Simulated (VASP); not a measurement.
All values below come from PBEsol GGA, VASP's PBE PAW potentials (set 64) (plane waves; VASP 6.6.1).

A VASP calculation is set up with these files.

**KPOINTS**
```
Regular mesh
0
G
  6 6 6
```

POSCAR:
```
PdF4
1
    0.0000000000     4.6880320816     2.9079007482
    4.5925785492     0.0000000000     2.9079007482
    4.5925785492     4.6880320816     0.0000000000
Pd F
2 8
Direct
  0.3195286848   0.3195286848   0.6804713152
  0.5695286848   0.5695286848   0.9304713152
  0.7083030935   0.7205040413   1.0221420165
  0.7205040413   0.7083030935   0.5490508488
  0.7009491512   0.2278579835   0.5294959587
  0.2278579835   0.7009491512   0.5416969065
  0.7513763143   0.2232878663   0.0176994516
  0.2232878663   0.7513763143   1.0076363679
  0.2423636321   0.2323005484   0.0267121337
  0.2323005484   0.2423636321   0.4986236857
```

### INCAR
```
! general
SYSTEM   = PdF4
PREC     = Accurate
ENCUT    = 520
LREAL    = .FALSE.
LASPH    = .TRUE.

! electronic loop
EDIFF    = 1E-7
NELM     = 100
ALGO     = Normal
LMAXMIX  = 4

! smearing
ISMEAR   = 0
SIGMA    = 0.01

! functional
GGA      = PS

! ions
ISIF     = 2

! output
LWAVE    = .FALSE.
LCHARG   = .FALSE.

! other
LCALCPOL = .TRUE.
DIPOL    = 0.123 0.137 0.151
```

POTCAR, in this order: Pd F (PBE.64 set). Program: vasp_std.

Output

### OUTCAR
```
 ion  position               nearest neighbor table
   1  0.320  0.320  0.680-   6 1.77   5 1.77   9 1.80  10 1.80   8 2.48   7 2.48
   2  0.570  0.570  0.930-   4 1.77   3 1.77   8 1.80   7 1.80  10 2.48   9 2.48
   3  0.708  0.721  0.022-   2 1.77
   4  0.721  0.708  0.549-   2 1.77
   5  0.701  0.228  0.529-   1 1.77
   6  0.228  0.701  0.542-   1 1.77
   7  0.751  0.223  0.018-   2 1.80   1 2.48
   8  0.223  0.751  0.008-   2 1.80   1 2.48
   9  0.242  0.232  0.027-   1 1.80   2 2.48
  10  0.232  0.242  0.499-   1 1.80   2 2.48
  LATTYP: Found a face centered orthorhombic cell.
 ALAT       =     5.8158014964
 B/A-ratio  =     1.5793450145
 C/A-ratio  =     1.6121705957
 Subroutine PRICEL returns:
 Original cell was already a primitive cell.
 Subroutine GETGRP returns: Found  4 space group operations
The static configuration has the point symmetry C_2 .
 The point group associated with its full space group is C_2v.
The dynamic configuration has the point symmetry C_2 .
 Subroutine INISYM returns: Found  4 space group operations
 Subroutine IBZKPT returns following result:
 Found     46 irreducible k-points:

 Following reciprocal coordinates:
            Coordinates               Weight
  0.000000  0.000000  0.000000      1.000000
  0.166667 -0.000000  0.000000      8.000000
  0.333333  0.000000  0.000000      8.000000
  0.500000  0.000000  0.000000      4.000000
  0.166667  0.166667  0.000000      2.000000
  0.333333  0.166667  0.000000      8.000000
  0.500000  0.166667  0.000000      8.000000
 -0.333333  0.166667  0.000000      8.000000
 -0.166667  0.166667 -0.000000      4.000000
  0.333333  0.333333  0.000000      2.000000
  0.500000  0.333333  0.000000      8.000000
 -0.333333  0.333333 -0.000000      4.000000
  0.500000  0.500000  0.000000      1.000000
...
```

OSZICAR:
```
       N       E                     dE             d eps       ncg     rms          rms(c)
DAV:   1     0.612494966147E+03    0.61249E+03   -0.44616E+04  4140   0.166E+03
DAV:   2    -0.894325152324E+01   -0.62144E+03   -0.59917E+03  4752   0.403E+02
DAV:   3    -0.468043986186E+02   -0.37861E+02   -0.37624E+02  4510   0.107E+02
DAV:   4    -0.472084618410E+02   -0.40406E+00   -0.40369E+00  4553   0.118E+01
DAV:   5    -0.472140643160E+02   -0.56025E-02   -0.56008E-02  4528   0.133E+00    0.569E+01
DAV:   6    -0.369262914618E+02    0.10288E+02   -0.50745E+01  4433   0.610E+01    0.364E+01
DAV:   7    -0.351901060878E+02    0.17362E+01   -0.11040E+01  4405   0.354E+01    0.209E+01
DAV:   8    -0.348940943485E+02    0.29601E+00   -0.19528E+00  4545   0.130E+01    0.409E+00
DAV:   9    -0.348692604634E+02    0.24834E-01   -0.20755E-01  4510   0.360E+00    0.141E+00
DAV:  10    -0.348635745290E+02    0.56859E-02   -0.23894E-02  4551   0.969E-01    0.866E-01
DAV:  11    -0.348594389145E+02    0.41356E-02   -0.18104E-02  4440   0.947E-01    0.264E-01
DAV:  12    -0.348592342788E+02    0.20464E-03   -0.28908E-03  4798   0.482E-01    0.102E-01
DAV:  13    -0.348591723071E+02    0.61972E-04   -0.49423E-04  4550   0.162E-01    0.475E-02
DAV:  14    -0.348591653679E+02    0.69392E-05   -0.10907E-04  4470   0.668E-02    0.122E-02
DAV:  15    -0.348591660125E+02   -0.64463E-06   -0.80952E-06  4555   0.170E-02    0.517E-03
DAV:  16    -0.348591659911E+02    0.21407E-07   -0.81326E-07  4502   0.550E-03
   1 F= -.34859166E+02 E0= -.34859166E+02  d E =-.189005E-17
```

**OUTCAR**
```
------------------------ aborting loop because EDIFF is reached ----------------------------------------
  FORCE on cell =-STRESS in cart. coord.  units (eV):
  Direction    XX          YY          ZZ          XY          YZ          ZX
  --------------------------------------------------------------------------------------
  Total       20.4653298     21.1049639     -0.3218218      0.0000000      0.0000000      0.0000000
  in kB      261.8620640    270.0464382     -4.1178386      0.0000000      0.0000000      0.0000000
  external PRESSURE =     175.9302212 kB  Pullay stress =       0.0000000 kB
  volume of cell :      125.22
      direct lattice vectors                 reciprocal lattice vectors
     0.000000000  4.688032082  2.907900748    -0.108871301  0.106654560  0.171945346
     4.592578549  0.000000000  2.907900748     0.108871301 -0.106654560  0.171945346
     4.592578549  4.688032082  0.000000000     0.108871301  0.106654560 -0.171945346
 POSITION                                       TOTAL-FORCE (eV/Angst)
 -----------------------------------------------------------------------------------
      4.59258      4.68803      1.85832        -0.000000     -0.000000     -5.064625
      6.88887      7.03205      3.31227        -0.000000      0.000000     -5.064625
      3.41066      3.42435      4.15483         1.627516      1.566045      1.415360
      5.77450      5.95171      4.15483        -1.627516     -1.566045      1.415360
      3.47821      5.76837      2.70088        -1.627516      1.566045      1.415360
      5.70695      3.60770      2.70088         1.627516     -1.566045      1.415360
      1.10675      3.60545      2.83423        -2.593466      2.722581      1.116952
      3.48583      1.08258      2.83423         2.593466     -2.722581      1.116952
      1.18954      1.26144      1.38028         2.593466      2.722581      1.116952
      3.40304      3.42660      1.38028        -2.593466     -2.722581      1.116952
 -----------------------------------------------------------------------------------
    total drift:                                0.000062      0.000064      0.000286
  FREE ENERGIE OF THE ION-ELECTRON SYSTEM (eV)
  ---------------------------------------------------
  free  energy   TOTEN  =       -34.8591659911 eV

  energy  without entropy=      -34.8591659911  energy(sigma->0) =      -34.85916599

            Ionic dipole moment: p[ion]=(   -13.26337    -8.55097   -13.61379 ) |e| Angst

 Total electronic dipole moment: p[elc]=(     4.59258     4.68803     0.81498 ) |e| Angst
```
(Selected blocks of OUTCAR.)

The structure comes from a computed database's PdF4 entry (Fdd2); how it stands against other phases isn't given here. It was relaxed first.
